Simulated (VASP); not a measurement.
Method: PBEsol GGA, VASP's PBE PAW potentials (set 64) (plane waves; VASP).

VASP ran on this input.

POSCAR:
```
TiN
1.0
  0.0000000000   2.1031677039   2.1031677039
  2.1031677039   0.0000000000   2.1031677039
  2.1031677039   2.1031677039   0.0000000000
Ti N
1 1
Cartesian
  0.0000000000   0.0000000000   0.0000000000
  2.1031677039   2.1031677039   2.1031677039
```

File KPOINTS:
```
Automatic mesh
0
Gamma
15 15 15
0 0 0
```

### INCAR
```
LREAL  =  F   # projection in real space or not
ENCUT  =  620   # plane-wave cut-off (eV)
LMAXMIX  =  4   # l cut-off of mixed one-centre charges
PREC  =  Accurate
EDIFF  =  1E-6
IBRION  =  2   # conjugate gradients
GGA  =  PS   # PBEsol
SIGMA  =  0.1   # width (eV)
EDIFFG  =  -0.02
ISMEAR  =  1   # Methfessel-Paxton
LCHARG  =  F
ISIF  =  3   # ions, shape and volume
NSW  =  40   # most ionic steps
PSTRESS  =  50   # kbar
SYSTEM  =  TiN
LASPH  =  T
NELM  =  100   # most electronic steps
LWAVE  =  F
ALGO  =  Normal
```

POTCAR, in this order: Ti_sv N (PBE.64 set). Program: vasp_std.

Question: Predict the energy per atom (σ→0), volume per atom, band gap (on the k-mesh).

Answer: 
```yaml
energy per atom (σ→0): -10.389 eV/atom
band gap (on the k-mesh): none (metal, semimetal or under 0.01 eV)
volume_per_atom: 9.15 Å³/atom
```

OSZICAR:
```
...
DAV:   5    -0.207771631296E+02   -0.20389E-02   -0.36852E-03  4444   0.589E-01    0.149E-01
DAV:   6    -0.207773758357E+02   -0.21271E-03   -0.11513E-04  3216   0.925E-02    0.140E-01
DAV:   7    -0.207785796406E+02   -0.12038E-02   -0.19891E-03  3492   0.393E-01    0.444E-02
DAV:   8    -0.207785959343E+02   -0.16294E-04   -0.45098E-04  3596   0.182E-01    0.172E-02
DAV:   9    -0.207786129803E+02   -0.17046E-04   -0.35091E-05  3680   0.455E-02    0.756E-03
DAV:  10    -0.207786172357E+02   -0.42555E-05   -0.16029E-05  3772   0.262E-02    0.341E-03
DAV:  11    -0.207786171597E+02    0.76034E-07   -0.58809E-07  1700   0.914E-03
   3 F= -.20207593E+02 E0= -.20207675E+02  d E =-.511734E-02
```

The compound is TiN in the rock salt structure. This run relaxes it under an external pressure of 5 GPa. F and E0 in the last line of OSZICAR include the pressure–volume term (they are enthalpies), while the energy per atom in the answer leaves it out. Symmetry was kept, so distortions that lower it aren't found. The electron count is odd and the run is not spin-polarised, which forces a metal.
